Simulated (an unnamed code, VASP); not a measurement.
# Si14H5Cl: VASP beside the unnamed code, part 2 of 2

One calculation is typed for both programs; each brings its own data sets. How far apart do they land? Of the first pair: The structure shown is the start of the unnamed-code relaxation below; VASP solves that cell, so the two are compared at the walk's first step.

VASP 6.6.1 and the unnamed code.

So far: The structure; the unnamed code: relaxation, PBE.

### Step 3. VASP: single point, PBE, start cell, pair 1

Level of this step: PBE; plane waves and PAW (Si, H, Cl) (VASP).

The same cell, functional, mesh and smearing now go to VASP, with its own data sets.

Lines of VASP's logs that name or quote its potential files are left out.

The input, INCAR:

```
SYSTEM = Si14H5Cl
PREC = Accurate
ENCUT = 400
EDIFF = 1E-06
NELM = 120
ISMEAR = 0
SIGMA = 0.03
LREAL = .FALSE.
ALGO = Normal
GGA = PE
NBANDS = 54
LORBIT = 11
LWAVE = .FALSE.
LCHARG = .FALSE.
ISIF = 2
LDIPOL = .TRUE.
IDIPOL = 3
DIPOL = 0.5 0.5 0.458
LVHAR = .TRUE.
LASPH = .TRUE.
GGA_COMPAT = .FALSE.
EFERMI = MIDGAP
NELMDL = -8
KPAR = 4
```

The input, POSCAR:

```
Si14H5Cl
1.0
    7.7354058354      0.0000000000      0.0000000000
    0.0000000000      3.8677029177      0.0000000000
    0.0000000000      0.0000000000     26.0076884288
Si H Cl
14 5 1
Direct
    0.0000000000      0.9999998814      0.3227710153
    0.5000000106      0.9999998814      0.3227710153
    0.2499999407      0.9999998814      0.3753490060
    0.7499999513      0.9999998814      0.3753490060
    0.2499999407      0.4999998814      0.4279279964
    0.7499999513      0.4999998814      0.4279279964
    0.0000000000      0.4999998814      0.4805059871
    0.5000000106      0.4999998814      0.4805059871
    0.0000000000      0.9999998814      0.5330840162
    0.5000000106      0.9999998814      0.5330840162
    0.2499999407      0.9999998814      0.5856620069
    0.7499999513      0.9999998814      0.5856620069
    0.3461749851      0.4999998814      0.6324520168
    0.6538250362      0.4999998814      0.6324520168
    0.0000000000      0.3170428355      0.2894219923
    0.0000000000      0.6829569272      0.2894219923
    0.5000000106      0.3170428355      0.2894219923
    0.5000000106      0.6829569272      0.2894219923
    0.2852129606      0.4999998814      0.6853880170
    0.7437960105      0.4999998814      0.7105779912
```

The input, KPOINTS:

```
Automatic mesh
0
Gamma
4 8 1
0 0 0
```

PAW data sets: Si, H and Cl (PBE family, release 64).

Launch:

```console
$ mpirun -np 4 vasp_std
```

Numbers of over 12 decimals in the logs are rounded to 6 here.

The program printed:

```text
[banner, memory and clock lines left out]
running    4 mpi-ranks, on    1 nodes
 distrk:  each k-point on    1 cores,    4 groups
 distr:  one band on    1 cores,    1 groups

 POSCAR found type information on POSCAR SiH Cl
 POSCAR found :  3 types and      20 ions
|                                                                             |
|               ----> ADVICE to this user running VASP <----                  |
|                                                                             |
|     You have a (more or less) 'large supercell' and for larger cells it     |
|     might be more efficient to use real-space projection operators.         |
|     Therefore, try LREAL= Auto in the INCAR file.                           |
|     Mind: For very accurate calculation, you might also keep the            |
|     reciprocal projection scheme (i.e. LREAL=.FALSE.).                      |
|                                                                             |

 LDA part: xc-table for (Slater+PW92), standard interpolation
 POSCAR, INCAR and KPOINTS ok, starting setup
 FFT: planning ... GRIDC
 FFT: planning ... GRID_SOFT
 FFT: planning ... GRID
 WAVECAR not read
 entering main loop
       N       E                     dE             d eps       ncg     rms          rms(c)
DAV:   1     0.278318071569E+03    0.27832E+03   -0.19563E+04  1620   0.760E+02
DAV:   2    -0.621257239924E+02   -0.34044E+03   -0.32673E+03  2300   0.160E+02
DAV:   3    -0.960895015932E+02   -0.33964E+02   -0.33408E+02  1880   0.490E+01
DAV:   4    -0.973497089340E+02   -0.12602E+01   -0.12541E+01  2152   0.113E+01
DAV:   5    -0.974081614825E+02   -0.58453E-01   -0.58417E-01  2328   0.248E+00
DAV:   6    -0.974104426193E+02   -0.22811E-02   -0.22807E-02  2368   0.436E-01
DAV:   7    -0.974105250385E+02   -0.82419E-04   -0.82409E-04  2328   0.743E-02
DAV:   8    -0.974105298363E+02   -0.47977E-05   -0.47973E-05  2312   0.155E-02    0.155E+01
DAV:   9    -0.954024926836E+02    0.20080E+01   -0.96133E-01  1954   0.393E+00    0.941E+00
DAV:  10    -0.945710301142E+02    0.83146E+00   -0.32882E+00  1962   0.581E+00    0.143E+00
DAV:  11    -0.945638635763E+02    0.71665E-02   -0.43794E-01  2002   0.254E+00    0.911E-01
DAV:  12    -0.945670137158E+02   -0.31501E-02   -0.40818E-02  2120   0.648E-01    0.618E-01
DAV:  13    -0.945671838377E+02   -0.17012E-03   -0.74363E-03  2050   0.307E-01    0.281E-01
DAV:  14    -0.945663132660E+02    0.87057E-03   -0.54907E-03  2160   0.315E-01    0.222E-01
[...]
DAV:  24    -0.945683829196E+02   -0.72507E-04   -0.44983E-06  1946   0.684E-03    0.669E-03
DAV:  25    -0.945684223765E+02   -0.39457E-04   -0.17176E-06  1738   0.403E-03    0.187E-03
DAV:  26    -0.945684534574E+02   -0.31081E-04   -0.22822E-06  1772   0.433E-03    0.538E-03
DAV:  27    -0.945684711863E+02   -0.17729E-04   -0.94084E-07  1628   0.357E-03    0.384E-03
DAV:  28    -0.945684743959E+02   -0.32096E-05   -0.36081E-07  1546   0.156E-03    0.294E-03
DAV:  29    -0.945684764524E+02   -0.20565E-05   -0.78358E-08  1448   0.108E-03    0.507E-04
DAV:  30    -0.945684781454E+02   -0.16929E-05   -0.11815E-07  1430   0.973E-04    0.104E-03
DAV:  31    -0.945684786401E+02   -0.49474E-06   -0.23993E-08  1318   0.626E-04
   1 F= -.94568479E+02 E0= -.94568479E+02  d E =-.220263-164
```

Hardware: 4 MPI ranks of AMD EPYC 7R43 (Zen 3), shared host.

OUTCAR, selected parts (step 3):

```text
ion  position               nearest neighbor table
   1  0.000  1.000  0.323-  15 1.50  16 1.50   3 2.37   4 2.37
   2  0.500  1.000  0.323-  17 1.50  18 1.50   4 2.37   3 2.37
   3  0.250  1.000  0.375-   1 2.37   2 2.37   5 2.37   5 2.37
   4  0.750  1.000  0.375-   2 2.37   1 2.37   6 2.37   6 2.37
   5  0.250  0.500  0.428-   7 2.37   8 2.37   3 2.37   3 2.37
   6  0.750  0.500  0.428-   8 2.37   7 2.37   4 2.37   4 2.37
   7  0.000  0.500  0.481-   5 2.37   6 2.37   9 2.37   9 2.37
   8  0.500  0.500  0.481-   6 2.37   5 2.37  10 2.37  10 2.37
   9  0.000  1.000  0.533-  11 2.37  12 2.37   7 2.37   7 2.37
  10  0.500  1.000  0.533-  12 2.37  11 2.37   8 2.37   8 2.37
  11  0.250  1.000  0.586-   9 2.37  10 2.37  13 2.40  13 2.40
  12  0.750  1.000  0.586-  10 2.37   9 2.37  14 2.40  14 2.40
  13  0.346  0.500  0.632-  19 1.46  14 2.38  11 2.40  11 2.40
  14  0.654  0.500  0.632-  20 2.15  13 2.38  12 2.40  12 2.40
  15  0.000  0.317  0.289-   1 1.50
  16  0.000  0.683  0.289-   1 1.50
  17  0.500  0.317  0.289-   2 1.50
  18  0.500  0.683  0.289-   2 1.50
  19  0.285  0.500  0.685-  13 1.46
  20  0.744  0.500  0.711-  14 2.15

  LATTYP: Found a simple orthorhombic cell.
 ALAT       =     3.8677029177
 B/A-ratio  =     2.0000000000
 C/A-ratio  =     6.7243242261

 Subroutine GETGRP returns: Found  2 space group operations
 (whereof  2 operations were pure point group operations)

The static configuration has the point symmetry C_1h.

 Found     15 irreducible k-points:

   k-points           NKPTS =     15   k-points in BZ     NKDIM =     15   number of bands    NBANDS=     54

   dimension x,y,z NGX =    50 NGY =   28 NGZ =  180
   dimension x,y,z NGXF=   100 NGYF=   56 NGZF=  360

   ENCUT  =  400.0 eV  29.40 Ry    5.42 a.u.  12.61  6.31 42.41*2*pi/ulx,y,z

   NELECT =      68.0000    total number of electrons

 k-points in reciprocal lattice and weights: Automatic mesh
   0.00000000  0.00000000  0.00000000       0.031
   0.25000000  0.00000000  0.00000000       0.062
   0.50000000  0.00000000  0.00000000       0.031
   0.00000000  0.12500000  0.00000000       0.062
   0.25000000  0.12500000  0.00000000       0.125
   0.50000000  0.12500000  0.00000000       0.062
   0.00000000  0.25000000  0.00000000       0.062
   0.25000000  0.25000000  0.00000000       0.125
   0.50000000  0.25000000  0.00000000       0.062
[...]
0.25000000  0.50000000  0.00000000       0.062
   0.50000000  0.50000000  0.00000000       0.031

 dipolmoment           0.000000      0.000000      0.166956 electrons x Angstroem

 average (electrostatic) potential at core
       1 -89.4845       2 -89.5556       3 -89.7300       4 -89.7233       5 -89.8276
       6 -89.8125       7 -89.9706       8 -89.6464       9 -90.1149      10 -89.6091
      11 -89.7509      12 -89.7773      13 -89.7423      14 -90.4336      15 -37.3880
      16 -37.3880      17 -37.4528      18 -37.4528      19 -37.2767      20 -96.3714

 E-fermi :  -0.4942

 k-point     1 :       0.0000    0.0000    0.0000
  band No.  band energies     occupation
    ...
     30      -1.9081      2.00000
     31      -1.6238      2.00000
     32      -1.3367      2.00000
     33      -1.3266      2.00000
     34      -1.0900      2.00000
     35       0.0847      0.00000
     36       0.2735      0.00000
     37       0.7313      0.00000
     38       1.1432      0.00000
     39       1.1855      0.00000
    ...

 k-point     2 :       0.2500    0.0000    0.0000
  band No.  band energies     occupation
    ...
     30      -1.8913      2.00000
     31      -1.7366      2.00000
     32      -1.5839      2.00000
     33      -1.2518      2.00000
     34      -1.0759      2.00000
     35       0.2793      0.00000
     36       0.8147      0.00000
     37       1.0905      0.00000
     38       1.3225      0.00000
     39       1.3624      0.00000
    ...

 k-point     3 :       0.5000    0.0000    0.0000
  band No.  band energies     occupation
    ...
     30      -2.0085      2.00000
     31      -1.7856      2.00000
     32      -1.7283      2.00000
     33      -1.1484      2.00000
     34      -1.0730      2.00000
     35       0.4446      0.00000
     36       0.8081      0.00000
     37       1.1556      0.00000
     38       1.2071      0.00000
     39       1.6336      0.00000
    ...

  Total       -2.3443201      4.4531377     -1.8760793      0.0000000      0.0000000     -1.1054644
  in kB       -4.8271360      9.1693540     -3.8629920      0.0000000      0.0000000     -2.2762364
  external PRESSURE =       0.1597420 kB  Pullay stress =       0.0000000 kB

  energy-cutoff  :      400.00
  volume of cell :      778.10
      direct lattice vectors                 reciprocal lattice vectors
     7.735405835  0.000000000  0.000000000     0.129275699  0.000000000  0.000000000
     0.000000000  3.867702918  0.000000000     0.000000000  0.258551399  0.000000000
     0.000000000  0.000000000 26.007688429     0.000000000  0.000000000  0.038450168

 POSITION                                       TOTAL-FORCE (eV/Angst)
 -----------------------------------------------------------------------------------
      0.00000      3.86770      8.39453        -0.004536      0.000000      0.117746
      3.86770      3.86770      8.39453         0.002185      0.000000      0.162705
      1.93385      3.86770      9.76196        -0.102384      0.000000     -0.122895
      5.80155      3.86770      9.76196         0.110461      0.000000     -0.119407
      1.93385      1.93385     11.12942         0.129254      0.000000     -0.005758
      5.80155      1.93385     11.12942        -0.132385      0.000000     -0.012221
      0.00000      1.93385     12.49685        -0.012661      0.000000      0.003008
      3.86770      1.93385     12.49685         0.053684      0.000000     -0.063078
      0.00000      3.86770     13.86428         0.019036      0.000000      0.334958
      3.86770      3.86770     13.86428        -0.078494      0.000000     -0.596400
      1.93385      3.86770     15.23172         0.893354      0.000000      0.377243
      5.80155      3.86770     15.23172        -0.746115      0.000000      0.398713
      2.67780      1.93385     16.44861        -0.538325      0.000000     -0.923413
      5.05760      1.93385     16.44861         0.906365      0.000000      0.415961
      0.00000      1.22623      7.52720         0.002148     -0.589133      0.006866
      0.00000      2.64147      7.52720         0.002148      0.589133      0.006866
      3.86770      1.22623      7.52720        -0.000769     -0.585915      0.017634
      3.86770      2.64147      7.52720        -0.000769      0.585915      0.017634
      2.20624      1.93385     17.82536        -0.229113      0.000000      0.766278
      5.75356      1.93385     18.48049        -0.273083      0.000000     -0.782438
 -----------------------------------------------------------------------------------
    total drift:                                0.000175      0.000908     -0.000334

  FREE ENERGIE OF THE ION-ELECTRON SYSTEM (eV)
  ---------------------------------------------------
  free  energy   TOTEN  =       -94.5684786401 eV

  energy  without entropy=      -94.5684786401  energy(sigma->0) =      -94.56847864

 vacuum level on the upper side and lower side of the slab         4.788         3.779

 total charge
# of ion       s       p       d       tot
------------------------------------------
    1        0.748   0.987   0.000   1.735
    2        0.748   0.986   0.000   1.734
    3        0.746   0.941   0.000   1.687
    4        0.746   0.941   0.000   1.686
    5        0.749   0.927   0.000   1.676
    6        0.749   0.928   0.000   1.677
    7        0.750   0.925   0.000   1.676
    8        0.751   0.929   0.000   1.680
    9        0.749   0.915   0.000   1.665
   10        0.753   0.927   0.000   1.681
   11        0.749   0.921   0.000   1.670
   12        0.755   0.921   0.000   1.676
   13        0.745   0.947   0.000   1.693
   14        0.747   0.845   0.000   1.592
   15        0.567   0.017   0.000   0.585
   16        0.567   0.017   0.000   0.585
   17        0.567   0.017   0.000   0.584
   18        0.567   0.017   0.000   0.584
   19        0.577   0.015   0.000   0.592
   20        1.605   3.498   0.000   5.103
--------------------------------------------------
tot         14.936  16.623   0.000  31.560

[... 3 further parts left out ...]
```

The run ends at a pressure of 0.02 GPa, with forces up to 1.1 eV/Å.

### Step 4. Comparison

Known differences besides the potentials themselves: the unnamed code cuts the interaction across the vacuum, VASP repeats the sheet with a dipole correction (LDIPOL); the cutoff is 420 eV in the unnamed code and 400 eV in VASP. Total energies have different zeros and are not compared.

Forces on 8 of the 20 atoms, those with the largest forces and the largest differences (eV/Å; atoms numbered as in POSCAR):

```
atom        unnamed x, y, z           VASP x, y, z
Si10  -0.080, 0.000, -0.594  -0.078, 0.000, -0.596
Si11    0.889, 0.000, 0.380    0.893, 0.000, 0.377
Si12   -0.741, 0.000, 0.401   -0.746, 0.000, 0.399
Si13  -0.538, 0.000, -0.923  -0.538, 0.000, -0.923
Si14    0.896, 0.000, 0.391    0.906, 0.000, 0.416
 H16    0.002, 0.584, 0.004    0.002, 0.589, 0.007
 H19   -0.229, 0.000, 0.766   -0.229, 0.000, 0.766
Cl20  -0.263, 0.000, -0.755  -0.273, 0.000, -0.782
```

The forces differ by 5.5 meV/Å r.m.s., which is 1.6 % of the r.m.s. force of 0.344 eV/Å (both taken over all components). Where the cell holds vacuum, a pressure given here is an average over it and none of the material.

### Step 5. The unnamed code: relaxation, PBE

This run makes the geometry at which the two programs are then compared.

The structure compared here is the end of the unnamed-code relaxation.

This is the run of step 2 again, met here at its other cell.

### Step 6. VASP: single point, PBE, relaxed atoms in a fixed cell, pair 2

The same cell, functional, mesh and smearing now go to VASP, with its own data sets.

Edit INCAR of step 3 so:

```diff
@@ -17,3 +17,3 @@
 IDIPOL = 3
-DIPOL = 0.5 0.5 0.458
+DIPOL = 0.5 0.5 0.263
 LVHAR = .TRUE.
```

The input, POSCAR:

```
Si14H5Cl
1.0
    7.7354058354      0.0000000000      0.0000000000
    0.0000000000      3.8677029177      0.0000000000
    0.0000000000      0.0000000000     45.7065880558
Si H Cl
14 5 1
Direct
    0.0000000000      0.0000000000      0.1836612173
    0.5000000000      0.0000000000      0.1836612173
    0.2500000000      0.0000000000      0.2135788353
    0.7500000000      0.0000000000      0.2135788353
    0.2459626291      0.5000000000      0.2433903335
    0.7541476188      0.5000000000      0.2434129439
    0.0000706400      0.5000000000      0.2750389661
    0.5000005704      0.5000000000      0.2714676401
    0.0002088622      0.0000000000      0.3058160674
    0.4985142847      0.0000000000      0.3004717561
    0.2631518651      0.0000000000      0.3333509099
    0.7361450421      0.0000000000      0.3329787087
    0.3416516506      0.5000000000      0.3600480506
    0.6545516109      0.5000000000      0.3595578484
    0.0000000000      0.3170430000      0.1646851695
    0.0000000000      0.6829570000      0.1646851695
    0.5000000000      0.3170430000      0.1646851695
    0.5000000000      0.6829570000      0.1646851695
    0.2765627726      0.5000000000      0.3909495202
    0.7533476424      0.5000000000      0.4020663334
```

KPOINTS is that of step 3.

Launch:

```console
$ mpirun -np 4 vasp_std
```

The program printed:

```text
[banner, memory and clock lines left out]
running    4 mpi-ranks, on    1 nodes
[...]
[... a notice as in an earlier step ...]

 LDA part: xc-table for (Slater+PW92), standard interpolation
 POSCAR, INCAR and KPOINTS ok, starting setup
[...]
entering main loop
       N       E                     dE             d eps       ncg     rms          rms(c)
DAV:   1     0.372529931386E+03    0.37253E+03   -0.17359E+04  1636   0.700E+02
DAV:   2    -0.425250985764E+02   -0.41506E+03   -0.39811E+03  2458   0.159E+02
DAV:   3    -0.952573800003E+02   -0.52732E+02   -0.52021E+02  1878   0.559E+01
DAV:   4    -0.974687814705E+02   -0.22114E+01   -0.22016E+01  2052   0.142E+01
[...]
DAV:  30    -0.947689325211E+02   -0.86770E-05   -0.15592E-07  1488   0.906E-04    0.148E-03
DAV:  31    -0.947689351054E+02   -0.25843E-05   -0.58400E-08  1484   0.655E-04    0.266E-04
DAV:  32    -0.947689358179E+02   -0.71256E-06   -0.19439E-08  1312   0.450E-04
   1 F= -.94768936E+02 E0= -.94768936E+02  d E =-.639576-162
```

From OUTCAR (step 6):

```text
  Total       -2.3133399      5.4873710     -0.9208841      0.0000000      0.0000000     -0.0256957
  in kB       -2.7104101      6.4292438     -1.0789481      0.0000000      0.0000000     -0.0301062
  external PRESSURE =       0.8799619 kB  Pullay stress =       0.0000000 kB

 POSITION                                       TOTAL-FORCE (eV/Angst)
 -----------------------------------------------------------------------------------
      0.00000      0.00000      8.39453         0.002871      0.000000      0.084589
      3.86770      0.00000      8.39453        -0.002536      0.000000      0.184098
      1.93385      0.00000      9.76196        -0.226733      0.000000     -0.160745
      5.80155      0.00000      9.76196         0.224762      0.000000     -0.149946
      1.90262      1.93385     11.12454         0.002676      0.000000     -0.000637
      5.83364      1.93385     11.12558        -0.001903      0.000000      0.000405
      0.00055      1.93385     12.57109         0.000531      0.000000     -0.000648
      3.86771      1.93385     12.40786        -0.001550      0.000000      0.000520
      0.00162      0.00000     13.97781        -0.000794      0.000000      0.000282
      3.85621      0.00000     13.73354         0.002312      0.000000     -0.002271
      2.03559      0.00000     15.23633         0.004192      0.000000     -0.000740
      5.69438      0.00000     15.21932        -0.005747      0.000000     -0.001296
      2.64281      1.93385     16.45657        -0.001189      0.000000     -0.001774
      5.06322      1.93385     16.43416         0.017846      0.000000      0.035316
[...]
-----------------------------------------------------------------------------------
    total drift:                                0.000233      0.000000     -0.000083

  FREE ENERGIE OF THE ION-ELECTRON SYSTEM (eV)
  ---------------------------------------------------
  free  energy   TOTEN  =       -94.7689358179 eV

  energy  without entropy=      -94.7689358179  energy(sigma->0) =      -94.76893582

[... 1 part as in an earlier step ...]

[... 2 further parts left out ...]
[key lines of the parts left out:]
E-fermi :  -2.3059
```

The run ends at a pressure of 0.09 GPa, with forces up to 0.59 eV/Å.

### Step 7. Side by side

Both answers:

```
              quantity  unnamed  VASP  difference
gap on the k mesh (eV)   1.148  1.149      -0.001
```

Forces on 9 of the 20 atoms, those with the largest forces and the largest differences (eV/Å; atoms numbered as in POSCAR):

```
atom         unnamed x, y, z           VASP x, y, z
 Si2    -0.002, 0.000, 0.185   -0.003, 0.000, 0.184
 Si3   -0.225, 0.000, -0.161  -0.227, 0.000, -0.161
 Si4    0.224, 0.000, -0.150   0.225, 0.000, -0.150
Si14     0.001, 0.000, 0.001    0.018, 0.000, 0.035
 H15  -0.001, -0.586, -0.001  -0.001, -0.592, 0.002
 H16   -0.001, 0.586, -0.001   -0.001, 0.592, 0.002
 H17    0.001, -0.578, 0.021   0.001, -0.583, 0.023
 H18     0.001, 0.578, 0.021    0.001, 0.583, 0.023
Cl20     0.000, 0.000, 0.000  -0.015, 0.000, -0.036
```

The forces differ by 7.3 meV/Å r.m.s., which is 4.5 % of the r.m.s. force of 0.162 eV/Å (both taken over all components). A gap on the mesh is an upper bound, since the band edges may lie between its points. Where the cell holds vacuum, a pressure given here is an average over it and none of the material.

### Step 8. Summary of results

```yaml
r_m_s_force_difference_single_point_pbe_start_cell_pair_1: 1.6 % of the r.m.s. force
r_m_s_force_difference_single_point_pbe_relaxed_atoms_in_a_fixed_cell_pair_2: 7.3 meV/Å
```

In words: The r.m.s. force difference is 7.3 meV/Å (single point, PBE, relaxed atoms in a fixed cell, pair 2), within the 12 meV/Å picked in this series as the mark of a large difference. How closely two codes agree says nothing of how well the functional describes the real material.

[Lines on the potential files, build, host, timing and source positions are cut from VASP's logs without a mark.]

[Logs are printed without paths, hosts, clocks, repeated set-up lines and the standing remarks that a program may print on its own settings, such as how far it seeks lower states.]

[Hosts, paths, dates, database ids (printed as entryN), source tags and the programs' standing remarks are cut or masked in the printed files.]

[VASP runs that did not converge can be left out without a line of their own.]
